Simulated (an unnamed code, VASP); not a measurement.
# LuV: VASP beside the unnamed code

File POSCAR:

```
LuV
1.0
    3.3269680000      0.0000000000      0.0000000000
    0.0000000000      3.3269680000      0.0000000000
    0.0000000000      0.0000000000      3.3269680000
V Lu
1 1
Direct
    0.0000000000      0.0000000000      0.0000000000
    0.5000000000      0.5000000000      0.5000000000
```

INCAR.step1

```
  PREC = Accurate
  ENCUT = 520
  ISMEAR = 0
  SIGMA = 0.01
  LREAL = F
  LASPH = T
  NELM = 80
  NBANDS = 26
  GGA = PE
  ALGO = Normal
  EDIFF = 1E-4
  LWAVE = T
  LCHARG = F
```

The input INCAR.step2:

```
  PREC = Accurate
  ENCUT = 520
  EDIFF = 1E-7
  ISMEAR = 0
  SIGMA = 0.01
  LREAL = F
  LASPH = T
  NELM = 80
  ALGO = Normal
  ISIF = 2
  LWAVE = F
  LCHARG = F
  METAGGA = R2SCAN
  LMIXTAU = T
  NBANDS = 26
  ISTART = 1
```

File KPOINTS:

```
Automatic mesh
0
Gamma
  5 5 5
```

Input for the unnamed code:

```yaml
crystal:
  lattice:
    - [3.326968, 0.0, 0.0]
    - [0.0, 3.326968, 0.0]
    - [0.0, 0.0, 3.326968]
  atoms:
    - { symbol: V, position: [0.0, 0.0, 0.0] }
    - { symbol: Lu, position: [0.5, 0.5, 0.5] }
  symmetry: { tolerance: 0.0003 }
kpoints:
  mp_grid: { grid: [5, 5, 5], shift: [0, 0, 0] }
magnetization:
  spin_polarized: false
scf:
  occupations: { method: gaussian, width: 0.01 }
  lower_state_search: light
hamiltonian:
  pseudopotentials: { kind: paw }
  xc: r2scan
basis:
  ecutwfc: 500
output:
  forces: true
  stress: true
  eigenvalues: true
  write_density: true
  write_potential: true
  elf: true
  volumetric_format: npy
```

The cell was built by a generator and needn't be a form met in nature.

Alike in both runs: task single point; functional r2SCAN; k mesh 5 × 5 × 5; occupations gaussian, width 0.01 eV; no spin polarisation.

```csv
,VASP,unnamed code
version,VASP 6.6.1,unnamed code
potentials or method,"VASP PAW PBE potentials, release 64 (V_sv, Lu)",PAW plane waves
plane-wave cutoff (eV),520,500
valence electrons in the cell,38,38
```

VASP gave:

```
gap on the k mesh at the Fermi level (eV) : none
pressure (GPa)                            : 5.9
```

Task: Which values does the unnamed code return?

Result: gap on the k mesh at the Fermi level (eV): none; pressure (GPa): 5.3.

A gap of «none» marks a metal or a gap that the smearing closes.

Caveats: the k mesh is coarse (spacing up to 0.38 Å⁻¹), so the values aren't converged; the PAW data sets were made with another functional, which shifts forces and pressure a little (VASP). The runs have no spin-orbit coupling, so splittings on Lu are missing.

Time and hardware:

|  | VASP | unnamed code |
| --- | --- | --- |
| wall time | not given | 3.2 s |
| run on | 1 core | 1 thread |
| processor | Intel Xeon Platinum 8488C (Sapphire Rapids) | Arm Neoverse V2 |
| launch command | `mpirun -np 1 vasp_std > vasp.out` | `dft run input.yaml --threads 1 --pin off --max-ram 2560MiB --backend cpu --events-out ev --progress --plain --runs-dir out` |

Each time is that of a single run on a host shared with other jobs, which can slow it. A time includes anything else that the run computed. The unnamed code was a development build.
